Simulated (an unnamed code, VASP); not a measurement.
Two plane-wave programs on KCa

Contents of INCAR:

```
SYSTEM = KCa
ALGO = Normal ; EDIFF = 1E-6
EDIFFG = -0.04 ; ENCUT = 600
GGA = PE ; IBRION = 2
ISIF = 3 ; ISMEAR = 0
LASPH = .TRUE. ; LCHARG = .FALSE.
LREAL = .FALSE. ; LWAVE = .FALSE.
NELM = 60 ; NSW = 90
PREC = Accurate ; SIGMA = 0.1
```

Contents of KPOINTS:

```
k-points
0
G
  6 6 6
  0 0 0
```

File POSCAR:

```
KCa
1.0
    1.7864774100      1.0314232136      5.6902613801
   -1.7864774100      1.0314232136      5.6902613801
    0.0000000000     -2.0628464272      5.6902613801
K Ca
1 1
Direct
    0.0000000000      0.0000000000      0.0000000000
    0.5000000000      0.5000000000      0.5000000000
```

Input for the unnamed code:

```yaml
crystal:
  lattice:
    - [1.78647741, 1.0314232136, 5.6902613801]
    - [-1.78647741, 1.0314232136, 5.6902613801]
    - [0.0, -2.0628464272, 5.6902613801]
  atoms:
    - { symbol: K, position: [0.0, 0.0, 0.0] }
    - { symbol: Ca, position: [0.5, 0.5, 0.5] }
basis:
  ecutwfc: 420
kpoints:
  mp_grid: { grid: [6, 6, 6] }
hamiltonian:
  xc: pbe
scf:
  occupations: { method: gaussian, width: 0.1 }
  lower_state_search: "off"
output:
  forces: true
  stress: true
  eigenvalues: true
relax:
  adjacent_minimum: "off"
  f_tol: 0.04
  max_steps: 70
  cell: { stress_tol: 0.4 }
```

Alike in both runs: task relaxation of cell and atoms; functional PBE; k mesh 6 × 6 × 6; occupations gaussian, width 0.1 eV; no spin polarisation.

|  | VASP | unnamed code |
| --- | --- | --- |
| version | VASP 6.6.1 | unnamed code |
| potentials or method | VASP PAW PBE potentials, release 64 (K_sv, Ca_sv) | scalar-relativistic, plane waves, PAW |
| plane-wave cutoff (eV) | 600 | 420 |
| valence electrons in the cell | 19 | 19 |

```tsv
	VASP	unnamed code	unnamed code less VASP
gap on the k mesh at the Fermi level, each at its own relaxed structure (eV)	none	none	-
relaxed volume (Å³/atom)	53.45	53.29	-0.155
relaxed cell length with the largest relative difference (Å)	7.697	7.673	-0.0243
energy change over the relaxation (meV/atom)	-548	-547	+0.4
```

A gap of «none» marks a metal or a gap that the smearing closes.

Caveats: the volume moved by over 15 % (VASP).

How long it took:

|  | unnamed code | VASP |
| --- | --- | --- |
| wall time | 21 s | not given |
| run on | 1 thread | 1 core |
| processor | Arm Neoverse V1 | Intel Xeon 6975P-C (Granite Rapids) |
| launch command | `dft run input.yaml --threads 1 --pin off --max-ram 2560MiB --backend cpu --events-out ev --progress --plain --runs-dir out` | `mpirun -np 1 vasp_std > vasp.out` |

Each time is that of a single run on a shared host, so it is rough. The unnamed code's time covers its whole relaxation, of 10 steps. The unnamed code was a development build.
